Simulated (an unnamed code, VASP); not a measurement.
# Cross-check of NaCSeN between VASP and the unnamed code

One calculation is typed for both programs; each brings its own data sets. How far apart do they land? The cell is generated by rule, not measured, and may not be a known phase. The cell is taken from a series of runs on this material, whose earlier steps may have relaxed, scaled, displaced or heated it; both programs get it as it stands.

Main program and level: unnamed code; plane waves, with VASP 6.6.1 beside it; PBEsol.

### Step 1. The structure

The structure is trigonal, space group R3m (No. 160). The conventional cell has a = 4.189 Å, b = 4.189 Å, c = 16.951 Å, α = 90.00°, β = 90.00°, γ = 120.00°. Na has 3 N at 2.61 Å and 3 Se at 2.97 Å nearest. C has 1 N at 1.19 Å and 1 Se at 1.77 Å nearest. Nearest to N lie 1 C at 1.19 Å and 3 Na at 2.61 Å. Nearest to Se lie 1 C at 1.77 Å and 3 Na at 2.97 Å. Farther neighbours and most contacts between anions are not listed.

As a file:

```cif
data_structure
_symmetry_space_group_name_H-M 'R3m:H'
_symmetry_Int_Tables_number 160
_cell_length_a 4.1891
_cell_length_b 4.1891
_cell_length_c 16.9509
_cell_angle_alpha 90.000
_cell_angle_beta 90.000
_cell_angle_gamma 120.000
_cell_volume 257.61
loop_
_atom_site_label
_atom_site_type_symbol
_atom_site_symmetry_multiplicity
_atom_site_Wyckoff_symbol
_atom_site_fract_x
_atom_site_fract_y
_atom_site_fract_z
_atom_site_occupancy
Na1 Na 3 a 0.33333 0.66667 0.18991 1
C1 C 3 a 0.66667 0.33333 0.31760 1
N1 N 3 a 0.66667 0.33333 0.24741 1
Se1 Se 3 a 0.00000 0.00000 0.08841 1
```

### Step 2. The unnamed code: relaxation of cell and atoms, PBEsol, pair 1

The unnamed code runs on its default PAW (the set named soft_2) files.

The relaxed volume is the usual yardstick between codes: in a stiff, nearly cubic crystal its relative difference is about their pressure difference at one cell divided by the bulk modulus.

The input, input.yaml:

```yaml
crystal:
  lattice:
    - [2.094559801, 1.2092946649, 5.6503114803]
    - [-2.094559801, 1.2092946649, 5.6503114803]
    - [0.0, -2.4185893299, 5.6503114803]
  atoms:
    - { symbol: Na, position: [0.523243481, 0.523243481, 0.523243481] }
    - { symbol: C, position: [-0.0157355396, -0.0157355396, -0.0157355396] }
    - { symbol: "N", position: [0.9140808301, 0.9140808301, 0.9140808301] }
    - { symbol: Se, position: [0.0884112285, 0.0884112285, 0.0884112285] }
kpoints:
  mp_grid: { grid: [6, 6, 6] }
hamiltonian:
  xc: pbesol
scf:
  occupations: { method: gaussian, width: 0.02 }
output:
  forces: true
  stress: true
  eigenvalues: true
relax:
  adjacent_minimum: "off"
  f_tol: 0.005
  max_steps: 80
  cell: { stress_tol: 0.05 }
```

Command:

```console
$ dft run input.yaml --threads 4 --pin off --max-ram 14336MiB --backend cpu --events-out ev --progress --plain --runs-dir out
```

Numbers of over 12 decimals in the logs are rounded to 6 here.

What it wrote:

```text
basis.fft_grid_basis auto: the FFT boxes are laid along the combinations [[1, 0, -1], [0, 1, -1], [0, 0, 1]] of the cell's own vectors, 4.189, 4.189 and 6.146 Å long. The dense box has 30×30×45 points. Along the cell's own vectors, as sized, it would have 45×45×45, 2.25 times as many. Of the 6 symmetry operations that the crystal satisfies within crystal.symmetry.tolerance (time reversal apart; of a slab, those that  [...]
Engine: dft, aarch64-unknown-linux-gnu
Pseudopotentials: kind: paw
Pseudopotential: Na, paw, valence charge 9, recommended cutoff 420 eV (normal), Na.paw
Pseudopotential: C, paw, valence charge 4, recommended cutoff 420 eV (normal), C.paw
Pseudopotential: N, paw, valence charge 5, recommended cutoff 420 eV (normal), N.paw
Pseudopotential: Se, paw, valence charge 16, recommended cutoff 420 eV (normal), Se.paw
Functional definition: PBEsol
  exchange = pbesol_x
  correlation = pbesol_c
Crystal: 4 atoms, lattice volume = 85.871 Å³
Basis set: ecut = 420 eV, 1663 PW (Γ), FFT grids on a1−a3, a2−a3, a3, exchange–correlation on 60×60×90 points (8 copies of the dense FFT grid, shifted against one another)
Bands: 21, of which v1, the nominal top of the filled ones, is band 17 counted from 1 (16 counted from 0)
Symmetry: 6 space group operations
Space group: R3m (ITA 160), of the structure as read, at distance tolerance 4.4e-5 Å
k-points: 32 of 216 (time reversal used)
Non-local potential: Na, projectors of the file, l = 0: 3, l = 1: 2, l = 2: 1
Non-local potential: C, projectors of the file, l = 0: 2, l = 1: 2, l = 2: 1
Non-local potential: N, projectors of the file, l = 0: 2, l = 1: 2, l = 2: 1
Non-local potential: Se, projectors of the file, l = 0: 2, l = 1: 2, l = 2: 3, l = 3: 1
PAW form: soft (Blöchl's): semilocal exchange-correlation on the pseudo side does not see the compensation charge
PAW frozen core: Na, regenerated for the run's functional, and the local potential with it (the file was generated under x = pbe(κ = 0.804, μ = 0.219515), c = pbe(β = 0.066725))
PAW frozen core: C, regenerated for the run's functional, and the local potential with it (the file was generated under x = pbe(κ = 0.804, μ = 0.219515), c = pbe(β = 0.066725))
PAW frozen core: N, regenerated for the run's functional, and the local potential with it (the file was generated under x = pbe(κ = 0.804, μ = 0.219515), c = pbe(β = 0.066725))
PAW frozen core: Se, regenerated for the run's functional, and the local potential with it (the file was generated under x = pbe(κ = 0.804, μ = 0.219515), c = pbe(β = 0.066725))
PAW one-centre angular grid: Na, 110 points (default); XC on 64 Gauss nodes
PAW one-centre angular grid: C, 110 points (default); XC on 64 Gauss nodes
PAW one-centre angular grid: N, 110 points (default); XC on 64 Gauss nodes
PAW one-centre angular grid: Se, 590 points (default); XC on 64 Gauss nodes
Initial density: superposition of atomic densities (neutral atoms: chi_scale 0, normalization atom), corrected by the library's trained network
Initial wavefunctions: pseudopotential atomic-orbital guess
Functional: x = pbesol(κ = 0.804, μ = 0.123457), c = pbesol(β = 0.046)
SCF iter   1: F=—  HF=-7525.725189 eV  |F-HF|=—  |Δ(HF+E_count)|=         —  Δρ=3.46e-3  dr2=8.16e-3  ethr=1.77e-3  ⟨swp⟩=6.1  Hψ=3232  notcnv=0
preconditioner: auto → Resta (q_TF=auto, 2.338 Å⁻¹)  ε∞=3.0  [insulator: Δε(μ)=3.031 eV  Ē_g=11.291 eV  σ=0.020 eV  W_gap=1.00  n_scr=22 (ndim 8)  ℏωp=16.0 eV  f_vac=0.186  D(μ)=0.00/eV (n_scr^D=0)  ε∞_Penn≈3.0]
SCF iter   2: F=—  HF=-7525.724451 eV  |F-HF|=—  |Δ(HF+E_count)|=   7.37e-4  Δρ=1.44e-3  dr2=1.93e-3  ethr=2.40e-5  ⟨swp⟩=2.4  Hψ=1400  notcnv=0
SCF iter   3: F=—  HF=-7525.725009 eV  |F-HF|=—  |Δ(HF+E_count)|=   5.57e-4  Δρ=9.12e-4  dr2=7.27e-4  ethr=5.67e-6  ⟨swp⟩=2.0  Hψ=1056  notcnv=0
SCF iter   4: F=—  HF=-7525.725058 eV  |F-HF|=—  |Δ(HF+E_count)|=   4.93e-5  Δρ=2.18e-4  dr2=4.56e-5  ethr=2.14e-6  ⟨swp⟩=2.0  Hψ=958  notcnv=0
SCF iter   5: F=—  HF=-7525.725130 eV  |F-HF|=—  |Δ(HF+E_count)|=   7.23e-5  Δρ=5.96e-5  dr2=4.89e-6  ethr=1.34e-7  ⟨swp⟩=2.1  Hψ=912  notcnv=0
SCF iter   6: F=—  HF=-7525.725138 eV  |F-HF|=—  |Δ(HF+E_count)|=   7.77e-6  Δρ=2.74e-5  dr2=9.71e-7  ethr=1.44e-8  ⟨swp⟩=2.0  Hψ=1010  notcnv=0
SCF iter   7: F=—  HF=-7525.725139 eV  |F-HF|=—  |Δ(HF+E_count)|=   1.34e-6  Δρ=9.53e-6  dr2=1.27e-7  ethr=2.85e-9  ⟨swp⟩=2.1  Hψ=911  notcnv=0
[...]
SCF iter   6: F=—  HF=-7525.724884 eV  |F-HF|=—  |Δ(HF+E_count)|=   1.30e-6  Δρ=4.18e-6  dr2=1.93e-8  ethr=6.19e-10  ⟨swp⟩=2.1  Hψ=1043  notcnv=0
SCF iter   7: F=—  HF=-7525.724884 eV  |F-HF|=—  |Δ(HF+E_count)|=   5.20e-9  Δρ=1.25e-6  dr2=1.39e-9  ethr=5.66e-11  ⟨swp⟩=2.0  Hψ=1171  notcnv=0
SCF iter   8: F=—  HF=-7525.724884 eV  |F-HF|=—  |Δ(HF+E_count)|=   2.60e-9  Δρ=3.98e-7  dr2=1.61e-10  ethr=4.10e-12  ⟨swp⟩=2.1  Hψ=944  notcnv=0
SCF iter   9: F=-7525.724884 eV  HF=-7525.724884 eV  |F-HF|=1.46e-11  |Δ(HF+E_count)|=  4.77e-10  Δρ=9.22e-8  dr2=8.23e-12  ethr=1.00e-12  ⟨swp⟩=4.9  Hψ=2409  notcnv=0
SCF 3 converged in 9 iterations: F = -7525.724884 eV  dr2 = 8.23e-12
relax step   3: F+E_penalty+E_count = -7525.72488386 eV  Δ(F+E_penalty+E_count) = +2.088e-4 eV  max|allowed force component| = 2.411e-2 eV/Å  Δτ_max = 0.0044 Å  P = +0.007 GPa  Ω = 86.299 Å³  energy of the carried Pulay correction = -4.839e-4 eV  (9 SCF iters, accepted)
[...]
relax step   4: F+E_penalty+E_count = -7525.72487491 eV  Δ(F+E_penalty+E_count) = +8.955e-6 eV  max|allowed force component| = 8.022e-3 eV/Å  Δτ_max = 0.0004 Å  P = +0.007 GPa  Ω = 86.310 Å³  energy of the carried Pulay correction = -4.964e-4 eV  (4 SCF iters, dr2 threshold 3.63e-8 eV, accepted)
[...]
relax step   5: F+E_penalty+E_count = -7525.72485957 eV  Δ(F+E_penalty+E_count) = +1.534e-5 eV  max|allowed force component| = 2.133e-4 eV/Å  Δτ_max = 0.0005 Å  P = -0.001 GPa  Ω = 86.324 Å³  energy of the carried Pulay correction = -5.128e-4 eV  (5 SCF iters, dr2 threshold 4.02e-9 eV, accepted)
[...]
relax step   6: F+E_penalty+E_count = -7525.72563601 eV  Δ(F+E_penalty+E_count) = -7.764e-4 eV  max|allowed force component| = 4.356e-4 eV/Å  Δτ_max = 0.0000 Å  P = +0.010 GPa  Ω = 86.324 Å³  stress off target by 2.88e-2 GPa  SCF on the basis re-selected at this cell (its energy is not comparable with the rows above)  (8 SCF iters)
basis re-selected at this cell: Δ(F+E_penalty+E_count) = -7.764e-4 eV, ΔP = +0.011 GPa vs the last step (what re-selecting the basis moved, of the pressure what is left beyond the Pulay correction that the steps carried, after the strain that the cell walked since its last selection, with what the two solves' SCF thresholds leave and, on support functions, any second-order correction that the steps lacked; it is no m [...]
SCF converged after 8 iterations
Free energy (F): -7525.725636 eV
Harris-Foulkes:  -7525.725636 eV  (|F-HF|=2.55e-11)
Internal energy: -7525.725636 eV  (E = F + TS)
E sigma→0 (E₀):  -7525.725636 eV
Fermi energy:    3.986298 eV
--- Per-component energies (eV) ---
  E_band       = -725.779953
  E_kinetic    = 454.360652
  E_local      = -4784.499161  (includes V_loc(G=0)·N_el)
  E_nonlocal   = -401.525155
  E_hartree    = 2065.702066
  E_xc         = -245.773901
  E_vxc        = -278.612010  (∫ρ·V_xc dr)
  E_paw        = -2339.037173  (= ΣΔE_a)
  E_vpaw       = 153.092033  (= ΣTr[D̂ρ^β])
  E_aug_tail   = -0.000556  (compensation charges beyond the density's cutoff)
  E_ewald      = -2276.064750
  E_core_change = 1.112344  (= ΣΔE_core)
  E_smearing   = -0.000000  (= −TS)
  E_closure    = 0.000000  (closes the sum)
  Σ components = -7525.725636   (vs F -7525.725636, Δ=0.00e0)
--- Forces (eV/Å), atoms counted from 1 ---
  atom   1  Na     0.00000000    -0.00000000     0.00005574
  atom   2  C      0.00000000     0.00000000    -0.00023506
  atom   3  N      0.00000000    -0.00000000     0.00043606
  atom   4  Se     0.00000000     0.00000000    -0.00025504
  max |Σ_I F_I| component: 1.70e-6 eV/Å
--- Stress (GPa, compression-positive) ---
        0.028810       0.000000      -0.000000
        0.000000       0.028810       0.000000
       -0.000000       0.000000      -0.026252
  P = ⅓ Tr σ = 0.0105 GPa (0.105 kbar)
--- Band table (eV; the first three rows and the last of 32) ---
  k-point 0: bands = [... 13 lower, -1.5312, -1.3820, 2.1768, 2.1768, 5.5249, 7.2580, 7.4252, 7.4252]
  k-point 1: bands = [... 13 lower, -1.5617, -1.4347, 1.7919, 2.0658, 5.7944, 7.0629, 7.4336, 7.8290]
  k-point 2: bands = [... 13 lower, -1.6215, -1.5520, 1.2296, 1.8607, 5.8161, 6.9866, 7.4437, 8.6089]
  k-point 31: bands = [... 13 lower, -1.5869, -1.5869, 2.4476, 2.4476, 6.3973, 6.8939, 6.8939, 7.8064]
--- Relaxed structure (5 steps of the walk, 5 accepted, 1 SCFs on fresh bases) ---
  F+E_penalty+E_count = -7525.72563601 eV   max|allowed force component| = 4.356e-4 eV/Å   (the final SCF, on the basis selected at the relaxed cell)
  cell:  # Å, volume = 86.3244 Å³
    - [2.103154, 1.214257, 5.633790]
    - [-2.103154, 1.214257, 5.633790]
    - [-7.345187254837749e-19, -2.428513, 5.633790]
  atoms:
    - { symbol: Na, position: [0.522967, 0.522967, 0.522967] }
    - { symbol: C, position: [-0.015686, -0.015686, -0.015686] }
    - { symbol: N, position: [0.913942, 0.913942, 0.913942] }
    - { symbol: Se, position: [0.088777, 0.088777, 0.088777] }
```

Elapsed: 7.8 s, on 4 threads of Arm Neoverse V2, shared host; peak memory 0.46 GiB.

The column dr2 measures how far the density is from self-consistency, as an energy; F and HF (Harris–Foulkes) agree once it is small.

(Part 1 of 2 ends here.)

[Lines on the potential files, build, host, timing and source positions are cut from VASP's logs without a mark.]

[Logs are printed without paths, hosts, clocks, repeated set-up lines and the standing remarks that a program may print on its own settings, such as how far it seeks lower states.]

[Hosts, paths, dates, database ids (printed as entryN), source tags and the programs' standing remarks are cut or masked in the printed files.]

[VASP runs that did not converge can be left out without a line of their own.]
